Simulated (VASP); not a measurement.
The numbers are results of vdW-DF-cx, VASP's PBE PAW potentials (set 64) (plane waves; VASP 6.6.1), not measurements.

The input files of a VASP run:

File KPOINTS:
```
k-points along high-symmetry lines
15
Line-mode
Reciprocal
  0.000000   0.000000   0.000000 ! GAMMA
  0.500000   0.000000   0.500000 ! X

  0.500000   0.000000   0.500000 ! X
  0.625000   0.250000   0.625000 ! U

  0.375000   0.375000   0.750000 ! K
  0.000000   0.000000   0.000000 ! GAMMA

  0.000000   0.000000   0.000000 ! GAMMA
  0.500000   0.500000   0.500000 ! L

  0.500000   0.500000   0.500000 ! L
  0.500000   0.250000   0.750000 ! W

  0.500000   0.250000   0.750000 ! W
  0.500000   0.000000   0.500000 ! X
```

INCAR:
```
AGGAC=0.0
ALGO=Normal
EDIFF=1E-7
ENCUT=520
GGA=CX
ICHARG=11
ISMEAR=0
LASPH=.TRUE.
LCHARG=.FALSE.
LMAXMIX=4
LORBIT=11
LREAL=.FALSE.
LUSE_VDW=.TRUE.
LWAVE=.FALSE.
NELM=100
PREC=Accurate
SIGMA=0.05
SYSTEM=VN
```

File POSCAR:
```
VN
1
    0.0000000000     2.0428076999     2.0428076999
    2.0428076999     0.0000000000     2.0428076999
    2.0428076999     2.0428076999     0.0000000000
V N
1 1
Direct
  0.0000000000   0.0000000000   0.0000000000
  0.5000000000   0.5000000000   0.5000000000
```

POTCAR, in this order: V_sv N (PBE.64 set). Program: vasp_std. Read from the step before: CHGCAR.

Output

File OSZICAR:
```
       N       E                     dE             d eps       ncg     rms          rms(c)
DAV:   1     0.145701094384E+03    0.14570E+03   -0.10377E+04  2340   0.161E+03
DAV:   2    -0.834299635589E+01   -0.15404E+03   -0.14836E+03  2575   0.416E+02
DAV:   3    -0.135518802890E+02   -0.52089E+01   -0.51028E+01  2481   0.807E+01
DAV:   4    -0.136100774514E+02   -0.58197E-01   -0.58181E-01  2465   0.831E+00
DAV:   5    -0.136108768399E+02   -0.79939E-03   -0.79938E-03  2483   0.865E-01
DAV:   6    -0.136108955693E+02   -0.18729E-04   -0.18729E-04  2580   0.103E-01
DAV:   7    -0.136108958150E+02   -0.24567E-06   -0.24492E-06  2402   0.134E-02
DAV:   8    -0.136108958198E+02   -0.48858E-08   -0.58812E-08  1483   0.190E-03
   1 F= -.13610896E+02 E0= -.13609284E+02  d E =-.322286E-02
```

**OUTCAR**
```
 val. band max:       11.7028863707   @ k =   0.2500   0.2500   0.2500

 cond. band min:      11.7393683208   @ k =   0.1071   0.0000   0.1071



 k-point     1 :       0.0000    0.0000    0.0000
  band No.  band energies     occupation
      1     -52.9472      2.00000
      2     -26.7034      2.00000
      3     -26.7034      2.00000
      4     -26.7034      2.00000
      5      -5.8773      2.00000
      6       9.9741      2.00000
      7       9.9741      2.00000
      8       9.9741      2.00000
      9      10.6292      2.00000
     10      10.6292      2.00000
     11      10.6292      2.00000
     12      11.7488      0.55545
     13      11.7488      0.55540

 k-point     2 :       0.0357    0.0000    0.0357
  band No.  band energies     occupation
      1     -52.9458      2.00000
      2     -26.7101      2.00000
      3     -26.7056      2.00000
      4     -26.7056      2.00000
      5      -5.8408      2.00000
      6       9.5478      2.00000
      7       9.7754      2.00000
      8       9.7754      2.00000
      9      10.5922      2.00000
     10      10.8617      2.00000
     11      10.8617      2.00000
     12      11.7606      0.35484
     13      12.1419      0.00000

 k-point     3 :       0.0714    0.0000    0.0714
  band No.  band energies     occupation
      1     -52.9417      2.00000
      2     -26.7299      2.00000
      3     -26.7123      2.00000
      4     -26.7123      2.00000
      5      -5.7339      2.00000
      6       8.7423      2.00000
      7       9.4522      2.00000
      8       9.4522      2.00000
      9      10.4848      2.00000
     10      11.2832      2.00000
     11      11.2832      2.00000
     12      11.7957      0.05507
     13      12.8464      0.00000

 k-point     4 :       0.1071    0.0000    0.1071
  band No.  band energies     occupation
      1     -52.9350      2.00000
      2     -26.7612      2.00000
      3     -26.7231      2.00000
      4     -26.7231      2.00000
...
```

The density is held fixed in this step, so its total energy and stress have no physical meaning.

The compound is VN in the rock salt structure, which distorts at low temperature. It was relaxed first. The run is not spin-polarised, so no magnetic state was tried. VASP warned that the highest band is occupied, so more bands are needed.
